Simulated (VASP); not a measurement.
# Re (I4_1/amd) in VASP: notebook, part 3 of 3

VASP 6.6.1. The steps go on from the part before.

## (6) Single point, PBE

This run uses another cell than the first one, of 12.39 Å³/atom.

File INCAR:

```
SYSTEM = Re
PREC = Accurate
ENCUT = 520
EDIFF = 1E-6
ISMEAR = -1
SIGMA = 0.1
LREAL = .FALSE.
LASPH = .TRUE.
NELM = 80
ALGO = Normal
ISIF = 2
LWAVE = .FALSE.
LCHARG = .FALSE.
GGA = PE
NBANDS = 14
```

File KPOINTS:

```
Automatic mesh
0
G
  18 18 18
  0 0 0
```

File POSCAR:

```
Re
1.0
   -2.2805362839      2.2805362839      1.1909282361
    2.2805362839     -2.2805362839      1.1909282361
    2.2805362839      2.2805362839     -1.1909282361
Re
2
Direct
   -0.3750000000     -0.1250000000     -0.2500000000
    0.3750000000      0.1250000000      0.2500000000
```

Potentials or basis: VASP PAW PBE potentials, release 64 (Re).

The run is started by

```
$ cat potpaw_PBE.64/Re/POTCAR > POTCAR
$ mpirun -np 1 vasp_std > vasp.out
```

OUTCAR:

```text
SYSTEM = Re
   PREC = Accurate
   ENCUT = 520
   EDIFF = 1E-6
   ISMEAR = -1
   LREAL = .FALSE.
   LASPH = .TRUE.
   NELM = 80
   ISIF = 2
   GGA = PE

 ion  position               nearest neighbor table
   1  0.625  0.875  0.750-   2 2.36   2 2.36   2 2.36   2 2.36   2 2.90   2 2.90   2 2.90   2 2.90

   2  0.375  0.125  0.250-   1 2.36   1 2.36   1 2.36   1 2.36   1 2.90   1 2.90   1 2.90   1 2.90

  LATTYP: Found a body centered tetragonal cell.
 ALAT       =     4.5610725678
 C/A-ratio  =     0.5222141145

  Lattice vectors:

 A1 = (  -2.2805362839,   2.2805362839,   1.1909282361)
 A2 = (   2.2805362839,  -2.2805362839,   1.1909282361)
 A3 = (   2.2805362839,   2.2805362839,  -1.1909282361)

Analysis of symmetry for initial positions (statically):
=====================================================================
 Subroutine PRICEL returns:
 Original cell was already a primitive cell.

 Routine SETGRP: Setting up the symmetry group for a
 body centered tetragonal supercell.

 Subroutine GETGRP returns: Found 16 space group operations
 (whereof  4 operations were pure point group operations)
 out of a pool of 16 trial point group operations.

The static configuration has the point symmetry C_2h.
 The point group associated with its full space group is D_4h.

Analysis of symmetry for dynamics (positions and initial velocities):
=====================================================================
 Subroutine PRICEL returns:
 Original cell was already a primitive cell.

 Routine SETGRP: Setting up the symmetry group for a
 body centered tetragonal supercell.

 Subroutine GETGRP returns: Found 16 space group operations
 (whereof  4 operations were pure point group operations)
 out of a pool of 16 trial point group operations.

The dynamic configuration has the point symmetry C_2h.
 The point group associated with its full space group is D_4h.

 Subroutine INISYM returns: Found 16 space group operations
 (whereof  4 operations are pure point group operations),
[... 119 lines left out ...]
  Thomas-Fermi vector in A             =   2.480710
   LORBIT       =      0    0 simple, 1 ext, 2 COOP (PROOUT), +10 PAW based schemes
   GGA     = PE    functional components
   LHFCALC =     F    Hartree Fock is set to
   AEXX    =    0.0000 exact exchange contribution
   IVDW    =     0    specifies the selected vdW correction
   LEPSILON=     F    determine dielectric tensor
   LRPA    =     F    only Hartree local field effects (RPA)
 non-spin polarized calculation
  energy-cutoff  :      520.00
  volume of cell :       24.78
 maximum number of plane-waves:       691
 NGX is ok and might be reduce to    28
   NGX = 13   NGY = 13   NGZ = 13

 number of electron      14.0000000 magnetization

 Free energy of the ion-electron system (eV)
  ---------------------------------------------------
  ext. energy  EPLUGINS =         0.00000000
  ---------------------------------------------------
  free energy    TOTEN  =       -19.86572866 eV

  energy without entropy =      -19.81492976  energy(sigma->0) =      -19.84032921

 E-fermi :  11.0499     XC(G=0): -14.5894

 val. band max:       11.0488590439   @ k =  -0.3333  -0.3889   0.1111
 cond. band min:      11.0505210253   @ k =  -0.1111   0.0556   0.0000
 fundamental gap:      0.0016619814
 Fermi energy:        11.0498976114

 k-point     1 :       0.0000    0.0000    0.0000
  band No.  band energies     occupation
      1      -0.6766      2.00000
      2       1.5164      2.00000
      3       3.9780      2.00000
      4       4.4006      2.00000
      5       5.4444      2.00000
      6      12.3137      0.00001
      7      12.3137      0.00001
      8      12.4363      0.00000
      9      12.4363      0.00000
     10      16.2892      0.00000
     11      17.9896      0.00000
     12      17.9896      0.00000
     13      18.8464      0.00000
     14      28.3899      0.00000
[... 377 lines left out ...]
      1       1.0694      2.00000
      2       2.5710      2.00000
      3       4.6088      2.00000
      4       6.0371      2.00000
      5       6.6995      2.00000
      6       8.2821      2.00000
      7       9.4791      2.00000
      8      11.6607      0.00444
      9      12.5280      0.00000
     10      15.2693      0.00000
     11      17.0103      0.00000
     12      20.5689      0.00000
     13      22.5247      0.00000
     14      28.5765      0.00000

 [... further k-points ...]
[... 5 lines left out ...]
  --------------------------------------------------------------------------------------
  -------------------------------------------------------------------------------------
  Total       23.5072787     23.5072787     23.5576105      0.0000000     -0.0000000      0.0000000
  in kB     1520.1742874   1520.1742874   1523.4291546      0.0000000     -0.0000000      0.0000000
  external PRESSURE =    1521.2592431 kB  Pullay stress =       0.0000000 kB

 VOLUME and BASIS-vectors are now :
 -----------------------------------------------------------------------------
  energy-cutoff  :      520.00
  volume of cell :       24.78
      direct lattice vectors                 reciprocal lattice vectors
    -2.280536284  2.280536284  1.190928236     0.000000000  0.219246676  0.419840579
     2.280536284 -2.280536284  1.190928236     0.219246676  0.000000000  0.419840579
     2.280536284  2.280536284 -1.190928236     0.219246676  0.219246676  0.000000000

 POSITION                                       TOTAL-FORCE (eV/Angst)
 -----------------------------------------------------------------------------------
      2.28054      1.14027      0.89320        -0.000000      0.000000      0.000000
      0.00000      1.14027      0.29773         0.000000     -0.000000     -0.000000
 -----------------------------------------------------------------------------------
    total drift:                                0.000000      0.000000     -0.000000

  FREE ENERGIE OF THE ION-ELECTRON SYSTEM (eV)
  ---------------------------------------------------
  free  energy   TOTEN  =       -19.8657286612 eV

  energy  without entropy=      -19.8149297559  energy(sigma->0) =      -19.84032921
```

It took 3 min on 1 thread of Intel Xeon Platinum 8375C at 2.90GHz (Ice Lake), shared host; peak memory 0.28 GiB.

What came out:

| Property | Result |
| --- | --- |
| Free energy | -19.8657 eV |
| Pressure | 152.1 GPa |
| Band gap on the k mesh | zero (bands 7 and 8 overlap by 3.05 eV) |

Caveat: spin-orbit coupling is left out, which moves the levels of the heavy elements.
